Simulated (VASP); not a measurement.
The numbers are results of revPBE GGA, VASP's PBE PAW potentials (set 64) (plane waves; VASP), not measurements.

A VASP calculation is set up with these files.

### POSCAR
```
ZrN
1
    0.0000000000     2.2900000000     2.2900000000
    2.2900000000     0.0000000000     2.2900000000
    2.2900000000     2.2900000000     0.0000000000
Zr N
1 1
Direct
  0.0000000000   0.0000000000   0.0000000000
  0.5000000000   0.5000000000   0.5000000000
```

**INCAR**
```
ALGO = Normal
EDIFF = 1E-6
EDIFFG = -0.01
ENCUT = 520
GGA = RE
IBRION = 2
ISIF = 3
ISMEAR = 1
LASPH = .TRUE.
LCHARG = .FALSE.
LMAXMIX = 4
LREAL = .FALSE.
LWAVE = .FALSE.
NELM = 100
NSW = 60
PREC = Accurate
SIGMA = 0.1
SYSTEM = ZrN
```

### KPOINTS
```
Automatic mesh
0
Gamma
12 12 12
0 0 0
```

POTCAR, in this order: Zr_sv N (PBE.64 set). Program: vasp_std.

Output of the run:

File OUTCAR:
```
 ion  position               nearest neighbor table
   1  0.000  0.000  0.000-   2 2.29   2 2.29   2 2.29   2 2.29   2 2.29   2 2.29
   2  0.500  0.500  0.500-   1 2.29   1 2.29   1 2.29   1 2.29   1 2.29   1 2.29
  LATTYP: Found a face centered cubic cell.
 ALAT       =     4.5800000000
 Subroutine PRICEL returns:
 Original cell was already a primitive cell.
 Subroutine GETGRP returns: Found 48 space group operations
The static configuration has the point symmetry O_h .
The dynamic configuration has the point symmetry O_h .
 Subroutine INISYM returns: Found 48 space group operations
 Subroutine IBZKPT returns following result:
 Found     72 irreducible k-points:

 Following reciprocal coordinates:
            Coordinates               Weight
  0.000000  0.000000  0.000000      1.000000
  0.083333  0.000000  0.000000      8.000000
  0.166667  0.000000  0.000000      8.000000
  0.250000  0.000000  0.000000      8.000000
  0.333333  0.000000  0.000000      8.000000
  0.416667  0.000000  0.000000      8.000000
  0.500000  0.000000  0.000000      4.000000
  0.083333  0.083333  0.000000      6.000000
  0.166667  0.083333  0.000000     24.000000
  0.250000  0.083333  0.000000     24.000000
  0.333333  0.083333  0.000000     24.000000
  0.416667  0.083333  0.000000     24.000000
  0.500000  0.083333  0.000000     24.000000
 -0.416667  0.083333  0.000000     24.000000
 -0.333333  0.083333  0.000000     24.000000
 -0.250000  0.083333  0.000000     24.000000
 -0.166667  0.083333  0.000000     24.000000
 -0.083333  0.083333  0.000000     12.000000
  0.166667  0.166667  0.000000      6.000000
  0.250000  0.166667  0.000000     24.000000
  0.333333  0.166667  0.000000     24.000000
  0.416667  0.166667  0.000000     24.000000
  0.500000  0.166667  0.000000     24.000000
 -0.416667  0.166667  0.000000     24.000000
 -0.333333  0.166667  0.000000     24.000000
 -0.250000  0.166667  0.000000     24.000000
 -0.166667  0.166667  0.000000     12.000000
  0.250000  0.250000  0.000000      6.000000
  0.333333  0.250000  0.000000     24.000000
  0.416667  0.250000  0.000000     24.000000
  0.500000  0.250000  0.000000     24.000000
 -0.416667  0.250000  0.000000     24.000000
 -0.333333  0.250000  0.000000     24.000000
 -0.250000  0.250000  0.000000     12.000000
  0.333333  0.333333  0.000000      6.000000
  0.416667  0.333333  0.000000     24.000000
  0.500000  0.333333  0.000000     24.000000
 -0.416667  0.333333  0.000000     24.000000
 -0.333333  0.333333  0.000000     12.000000
  0.416667  0.416667  0.000000      6.000000
   k-points           NKPTS =     72   k-points in BZ     NKDIM =     72   number of bands    NBANDS=     12
   number of dos      NEDOS =    301   number of ions     NIONS =      2
   total plane-waves  NPLWV =  13824
   dimension x,y,z NGX =    24 NGY =   24 NGZ =   24
   dimension x,y,z NGXF=    48 NGYF=   48 NGZF=   48
   ions per type =               1   1
   PREC   = accura    normal or accurate (medium, high low for compatibility)
   ISTART =      0    job   : 0-new  1-cont  2-samecut
   ICHARG =      2    charge: 1-file 2-atom 10-const
   ISPIN  =      1    spin polarized calculation?
   LNONCOLLINEAR =      F non collinear calculations
   LSORBIT =      F    spin-orbit coupling
   INIWAV =      1    electr: 0-lowe 1-rand  2-diag
   ENCUT  =  520.0 eV  38.22 Ry    6.18 a.u.   6.02  6.02  6.02*2*pi/ulx,y,z
   NELM   =    100;   NELMIN=  2; NELMDL= -5     # of ELM steps
   EDIFF  = 0.1E-05   stopping-criterion for ELM
   LREAL  =      F    real-space projection
   NLSPLINE    = F    spline interpolate recip. space projectors
   LMAXMIX     =    4 max onsite mixed and CHGCAR
...
```

OSZICAR:
```
       N       E                     dE             d eps       ncg     rms          rms(c)
DAV:   1     0.133973623959E+03    0.13397E+03   -0.95800E+03  1728   0.141E+03
DAV:   2    -0.159941576140E+02   -0.14997E+03   -0.14195E+03  2064   0.373E+02
DAV:   3    -0.226973139760E+02   -0.67032E+01   -0.65498E+01  2376   0.768E+01
DAV:   4    -0.229772140485E+02   -0.27990E+00   -0.27972E+00  2380   0.140E+01
DAV:   5    -0.229820495835E+02   -0.48355E-02   -0.48350E-02  2328   0.173E+00    0.221E+01
DAV:   6    -0.196412825191E+02    0.33408E+01   -0.17239E+01  2112   0.335E+01    0.914E+00
DAV:   7    -0.195869581618E+02    0.54324E-01   -0.10999E+00  2240   0.847E+00    0.627E+00
DAV:   8    -0.195776029848E+02    0.93552E-02   -0.21240E-01  2016   0.422E+00    0.995E-01
DAV:   9    -0.195699394070E+02    0.76636E-02   -0.62466E-02  2220   0.160E+00    0.414E-01
DAV:  10    -0.195697318829E+02    0.20752E-03   -0.42386E-03  1976   0.741E-01    0.203E-01
DAV:  11    -0.195697227190E+02    0.91640E-05   -0.33034E-04  2036   0.204E-01    0.385E-02
DAV:  12    -0.195697189519E+02    0.37671E-05   -0.61099E-06  2312   0.272E-02    0.434E-03
DAV:  13    -0.195697191444E+02   -0.19250E-06   -0.23547E-07  1188   0.491E-03
   1 F= -.19569719E+02 E0= -.19569973E+02  d E =-.195697E+02
       N       E                     dE             d eps       ncg     rms          rms(c)
DAV:   1    -0.198802460769E+02   -0.31053E+00   -0.11860E+01  1744   0.411E+01    0.690E+00
DAV:   2    -0.196074104496E+02    0.27284E+00   -0.76777E-01  1780   0.104E+01    0.231E+00
DAV:   3    -0.195436202037E+02    0.63790E-01   -0.38390E-01  2508   0.575E+00    0.102E+00
DAV:   4    -0.195480132220E+02   -0.43930E-02   -0.65261E-03  2076   0.101E+00    0.549E-01
DAV:   5    -0.195525811183E+02   -0.45679E-02   -0.31119E-03  2748   0.335E-01    0.255E-01
DAV:   6    -0.195542792539E+02   -0.16981E-02   -0.25012E-03  2808   0.319E-01    0.437E-02
DAV:   7    -0.195542829480E+02   -0.36942E-05   -0.23877E-05  1980   0.587E-02    0.175E-02
DAV:   8    -0.195542822195E+02    0.72853E-06   -0.42415E-06  2164   0.279E-02
   2 F= -.19554282E+02 E0= -.19554560E+02  d E =0.154369E-01
       N       E                     dE             d eps       ncg     rms          rms(c)
DAV:   1    -0.197171736189E+02   -0.16289E+00   -0.48116E+00  1736   0.257E+01    0.466E+00
DAV:   2    -0.195954565426E+02    0.12172E+00   -0.25966E-01  1736   0.617E+00    0.140E+00
DAV:   3    -0.195731734397E+02    0.22283E-01   -0.16498E-01  2492   0.363E+00    0.702E-01
DAV:   4    -0.195753573791E+02   -0.21839E-02   -0.26155E-03  2072   0.624E-01    0.394E-01
DAV:   5    -0.195775437872E+02   -0.21864E-02   -0.16347E-03  2720   0.243E-01    0.154E-01
DAV:   6    -0.195781928406E+02   -0.64905E-03   -0.96192E-04  2776   0.206E-01    0.247E-02
DAV:   7    -0.195781938571E+02   -0.10166E-05   -0.11635E-05  1968   0.360E-02    0.121E-02
DAV:   8    -0.195781980940E+02   -0.42369E-05   -0.23437E-06  1528   0.205E-02    0.272E-03
DAV:   9    -0.195781979779E+02    0.11617E-06   -0.17258E-07   952   0.559E-03
   3 F= -.19578198E+02 E0= -.19578459E+02  d E =-.847883E-02
```

**OUTCAR**
```
------------------------ aborting loop because EDIFF is reached ----------------------------------------
  FORCE on cell =-STRESS in cart. coord.  units (eV):
  Direction    XX          YY          ZZ          XY          YZ          ZX
  --------------------------------------------------------------------------------------
  Total       -0.0065881     -0.0065881     -0.0065881      0.0000000      0.0000000      0.0000000
  in kB       -0.4301306     -0.4301306     -0.4301306      0.0000000      0.0000000      0.0000000
  external PRESSURE =      -0.4301306 kB  Pullay stress =       0.0000000 kB
  volume of cell :       24.54
      direct lattice vectors                 reciprocal lattice vectors
    -0.000000000  2.306461252  2.306461252    -0.216782311  0.216782311  0.216782311
     2.306461252 -0.000000000  2.306461252     0.216782311 -0.216782311  0.216782311
     2.306461252  2.306461252  0.000000000     0.216782311  0.216782311 -0.216782311
  FREE ENERGIE OF THE ION-ELECTRON SYSTEM (eV)
  ---------------------------------------------------
  free  energy   TOTEN  =       -19.5781979779 eV

  energy  without entropy=      -19.5789822966  energy(sigma->0) =      -19.57845942

 reached required accuracy - stopping structural energy minimisation
```
(Selected blocks of OUTCAR.)

File CONTCAR:
```
ZrN
   1.00000000000000
    -0.0000000000000000    2.3064612524689854    2.3064612524689854
     2.3064612524689854   -0.0000000000000000    2.3064612524689854
     2.3064612524689854    2.3064612524689854    0.0000000000000000
  Zr              N
     1     1
Direct
     0.0000000000000000    0.0000000000000000    0.0000000000000000
     0.5000000000000000    0.5000000000000000    0.5000000000000000
```

Energy and stress use the plane-wave basis of the starting cell.

The compound is ZrN in the rock salt structure. This run relaxes it. Symmetry was kept, so distortions that lower it aren't found. The electron count is odd and the run is not spin-polarised, which forces a metal.
